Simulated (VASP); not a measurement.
Given:

```xyz
1
Lattice="0.0000 1.8730 1.8730 1.8730 0.0000 1.8730 1.8730 1.8730 0.0000" Properties=species:S:1:pos:R:3 pbc="T T T"
Ru     0.0000     0.0000     0.0000
```

These are LDA (Ceperley-Alder, Perdew-Zunger), VASP's LDA PAW potentials (set 64) (plane waves; VASP) values and carry that method's errors. Settings: 400 eV cut-off, Gaussian smearing of 0.050 eV, potentials Ru_pv.

Task: Give the energies of bands 4 to 9 at the high-symmetry points, in eV from the Fermi level.

Result: 
| band | Γ | X | U | L | W |
|---|---|---|---|---|---|
| 4 | -8.13 | -6.71 | -5.75 | -6.36 | -5.16 |
| 5 | -2.73 | -6.22 | -4.78 | -2.86 | -3.61 |
| 6 | -2.73 | 1.82 | -1.54 | -2.86 | -3.61 |
| 7 | -2.73 | 2.41 | 0.17 | 1.07 | -0.53 |
| 8 | -0.12 | 2.41 | 1.59 | 1.86 | 2.41 |
| 9 | -0.12 | 3.77 | 9.27 | 1.86 | 10.07 |

It has no gap at this level: it comes out as a metal or semimetal.

The structure comes from a computed database's Ru entry (Fm-3m); how it stands against other phases isn't given here. It was relaxed first.
